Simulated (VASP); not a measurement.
VASP runs on LaS (space group Fm-3m) share one base input (PBEsol GGA, plane waves, VASP's PBE PAW potentials (set 64)) and change the settings named in each case.

INCAR:
```
LCHARG  =  .FALSE.
ISIF  =  2   ! forces and stress, cell fixed
ISMEAR  =  -1   ! Fermi-Dirac
LASPH  =  .TRUE.
SIGMA  =  0.1
GGA  =  PS
ENCUT  =  300   ! plane-wave cut-off (eV)
LWAVE  =  .FALSE.
SYSTEM  =  LaS
EDIFF  =  1E-6   ! SCF stop (eV)
NELM  =  100   ! most electronic steps
LREAL  =  .FALSE.   ! projection in real space or not
PREC  =  Accurate
ALGO  =  Normal   ! blocked Davidson
LMAXMIX  =  6
```

### KPOINTS
```
Regular mesh
0
Gamma
7 7 7
0 0 0
```

**POSCAR**
```
LaS
5.88320
  0.0000000000   0.5000000000   0.5000000000
  0.5000000000   0.0000000000   0.5000000000
  0.5000000000   0.5000000000   0.0000000000
La S
1 1
Cart
  0.0000000000   0.0000000000   0.0000000000
  0.5000000000   0.5000000000   0.5000000000
```

POTCAR, in this order: La S (PBE.64 set). Program: vasp_std.

| change | E(σ→0) (eV/atom) | pressure (GPa) | −TS (eV) |
|---|---|---|---|
| base run | -7.0827 | -3.43 | -0.0418 |
| GGA removed, POTCAR La S (LDA.64 set) | -7.3764 | -5.04 | -0.0431 |
| GGA_COMPAT = .FALSE., LNONCOLLINEAR = .TRUE., LSORBIT = .TRUE., MAGMOM = 0.0 0.0 0.0 0.0 0.0 0.0, program vasp_ncl | -7.2288 | (withheld) | -0.0418 |
| KPOINTS 8×8×8 Γ-centred mesh | -7.0869 | (withheld) | (withheld) |

Q: Some entries are withheld; supply them.

A: 
- GGA_COMPAT = .FALSE., LNONCOLLINEAR = .TRUE., LSORBIT = .TRUE., MAGMOM = 0.0 0.0 0.0 0.0 0.0 0.0, program vasp_ncl, pressure (GPa): -3.47
- KPOINTS 8×8×8 Γ-centred mesh, pressure (GPa): -3.48
- KPOINTS 8×8×8 Γ-centred mesh, −TS (eV): -0.0381

Energies of different potentials or functionals have different zeros.  At 300 eV the pressure can carry a Pulay error.

Left out are runs that ran out of time, are held back, or changed the cell or the kind of run, fixed moments of cells without a moment, rows past the twelfth, gaps on odd meshes, pressures of charged cells and columns that move by less than the noise.

The structure comes from a computed database's LaS entry (Fm-3m); how it stands against other phases isn't given here. The cell was not relaxed at this level.
